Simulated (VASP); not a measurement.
```
CELL_PARAMETERS angstrom
     -1.59377     1.59801     1.57513
      1.59377    -1.59801     1.57513
      1.59377     1.59801    -1.57513
ATOMIC_POSITIONS crystal
  Mo 0.00000 0.00000 0.00000
```

The base run (VASP): PBE GGA, plane waves, VASP's PBE PAW potentials (set 64). Numerical set-up: 400 eV cut-off, 15×15×15 Γ-centred mesh, first-order Methfessel-Paxton smearing of 0.10 eV, potentials Mo_sv.

One setting is varied; ΔE counts from the most expensive setting. The base run took about 20 core-seconds. The timings are rough (shared machines, no repeats); factors under 2 mean little.

Pressures at a finite cut-off, here 400 eV, hold a Pulay part, which wasn't tested here.

```csv
setting,cost over the base run,electronic steps,ΔE (meV/atom),pressure (GPa)
KPOINTS 1×1×1 Γ-centred mesh,about 1/10,14,479.2,127.66
KPOINTS 2×2×2 Γ-centred mesh,about 1/9,17,1235.0,4.84
KPOINTS 7×7×7 Γ-centred mesh,about 1/5,11,35.7,-3.87
KPOINTS 10×10×10 Γ-centred mesh,about 1/3,11,17.2,-4.89
base run,reference,11,2.5,-4.28
KPOINTS 16×16×16 Γ-centred mesh,within a factor of 2,11,-4.5,-4.65
KPOINTS 17×17×17 Γ-centred mesh,within a factor of 2,11,-2.5,-4.39
KPOINTS 19×19×19 Γ-centred mesh,about 2 times,11,0.0,-4.46
```

Left out are runs that failed, have no time on record or changed the cell.

The compound is Mo in the bcc structure. The cell was not relaxed at this level, it is distorted from the ideal structure.
